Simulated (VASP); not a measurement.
Here is the system:

```xyz
5
Lattice="2.8287 1.6331 2.3159 -2.8287 1.6331 2.3159 0.0000 -3.2663 2.3159" Properties=species:S:1:pos:R:3 pbc="T T T"
K      0.0000     0.0000     6.8487
Nb     0.0000     0.0000     3.4464
O      1.4102     0.8142     4.4273
O     -1.4102     0.8142     4.4273
O      0.0000    -1.6284     4.4273
```

These are PBEsol GGA with spin-orbit coupling, VASP's PBE PAW potentials (set 64) (plane waves; VASP) values and carry that method's errors. Numerical set-up: 520 eV cut-off, 5×5×5 Γ-centred mesh, Gaussian smearing of 0.050 eV, potentials K_sv Nb_sv O.

Q: What does the run give for the energy per atom (σ→0), band gap (over mesh and band path) with the smallest direct gap where there is one?

A: 
The band gap (over mesh and band path) is 2.11 eV and the smallest direct gap (over mesh and band path) comes out as 2.99 eV. The energy per atom (σ→0) is -8.163 eV/atom.

Total energies compare only between runs with the same potentials, cut-off and functional.

The structure comes from a computed database's KNbO3 entry (R3m); how it stands against other phases isn't given here. It was relaxed first.
